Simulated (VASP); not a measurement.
Calculation: PBE GGA, VASP's PBE PAW potentials (set 64) (plane waves; VASP).

The input files of a VASP run:

INCAR:
```
ISMEAR = 0
LMAXMIX = 6   # l cut-off of mixed one-centre charges
ALGO = Normal   # blocked Davidson
GGA = PE
LCHARG = F
NELM = 100
PREC = Accurate
LWAVE = T
SYSTEM = Cd4Hg4Te8
LASPH = T
LREAL = Auto
SIGMA = 0.05   # width (eV)
ENCUT = 400   # plane-wave cut-off (eV)
EDIFF = 1E-6
```

File POSCAR:
```
Cd4Hg4Te8
1
    0.0012519390     6.6311263453     6.6319742808
    6.6311263453     0.0012519390     6.6319742808
    6.6323782843     6.6323782843     0.0000000000
Hg Te Cd
4 8 4
Direct
  0.0000474653   0.9999818789   0.9999853278
  0.0000112861   0.5000112861   0.9999887139
  0.0000112861   0.5000112861   0.4999887139
  0.4999818789   0.5000474653   0.4999853278
  0.1256482314   0.1243387366   0.1257627456
  0.1256482314   0.1243387366   0.6242502865
  0.1258962059   0.6246014302   0.1247511819
  0.1246014302   0.6258962059   0.6247511819
  0.6236971733   0.1254759451   0.1254134408
  0.6254759451   0.1236971733   0.6254134408
  0.6243387366   0.6256482314   0.1242502865
  0.6243387366   0.6256482314   0.6257627456
  0.9996664539   0.0003258365   0.5000038548
  0.5001555514   0.0001555514   0.9998444486
  0.5001555514   0.0001555514   0.4998444486
  0.5003258365   0.4996664539   0.0000038548
```

**KPOINTS**
```
kpoints
0
gamma
  2 2 2
0 0 0
```

POTCAR, in this order: Hg Te Cd (PBE.64 set). Program: vasp_std.

The run wrote:

**OSZICAR**
```
       N       E                     dE             d eps       ncg     rms          rms(c)
DAV:   1     0.846116173596E+03    0.84612E+03   -0.54467E+04   860   0.117E+03
DAV:   2     0.200529738364E+02   -0.82606E+03   -0.79783E+03   960   0.304E+02
DAV:   3    -0.339530040870E+02   -0.54006E+02   -0.53320E+02   986   0.759E+01
DAV:   4    -0.350255861635E+02   -0.10726E+01   -0.10685E+01   984   0.935E+00
DAV:   5    -0.350434917331E+02   -0.17906E-01   -0.17886E-01   970   0.132E+00    0.164E+01
DAV:   6    -0.332706271191E+02    0.17729E+01   -0.44544E+00   960   0.114E+01    0.137E+01
DAV:   7    -0.332334871962E+02    0.37140E-01   -0.16579E+00   898   0.347E+00    0.550E+00
DAV:   8    -0.332291945321E+02    0.42927E-02   -0.12582E-01   908   0.190E+00    0.167E+00
DAV:   9    -0.332307833226E+02   -0.15888E-02   -0.11843E-02   896   0.551E-01    0.644E-01
DAV:  10    -0.332307583987E+02    0.24924E-04   -0.23729E-03   916   0.186E-01    0.253E-01
DAV:  11    -0.332309265609E+02   -0.16816E-03   -0.11056E-03   936   0.122E-01    0.465E-02
DAV:  12    -0.332309746683E+02   -0.48107E-04   -0.95337E-05   896   0.356E-02    0.451E-02
DAV:  13    -0.332309913973E+02   -0.16729E-04   -0.16235E-05   884   0.166E-02    0.253E-02
DAV:  14    -0.332309967968E+02   -0.53994E-05   -0.16335E-05   868   0.152E-02    0.901E-03
DAV:  15    -0.332309970924E+02   -0.29560E-06   -0.14267E-06   600   0.379E-03
   1 F= -.33230997E+02 E0= -.33226193E+02  d E =-.960733E-02
```

**OUTCAR**
```
------------------------ aborting loop because EDIFF is reached ----------------------------------------
  FORCE on cell =-STRESS in cart. coord.  units (eV):
  Direction    XX          YY          ZZ          XY          YZ          ZX
  --------------------------------------------------------------------------------------
  Total        1.1730056      1.1730056      1.1852092     -0.0113811      0.0000000     -0.0000000
  in kB        3.2222798      3.2222798      3.2558034     -0.0312643      0.0000000     -0.0000000
  external PRESSURE =       3.2334543 kB  Pullay stress =       0.0000000 kB
  volume of cell :      583.24
      direct lattice vectors                 reciprocal lattice vectors
     0.001251939  6.631126345  6.631974281    -0.075416210  0.075416210  0.075392331
     6.631126345  0.001251939  6.631974281     0.075416210 -0.075416210  0.075392331
     6.632378284  6.632378284  0.000000000     0.075387739  0.075387739 -0.075392331
  FREE ENERGIE OF THE ION-ELECTRON SYSTEM (eV)
  ---------------------------------------------------
  free  energy   TOTEN  =       -33.2309970924 eV

  energy  without entropy=      -33.2213897633  energy(sigma->0) =      -33.22619343
```
(Selected blocks of OUTCAR.)
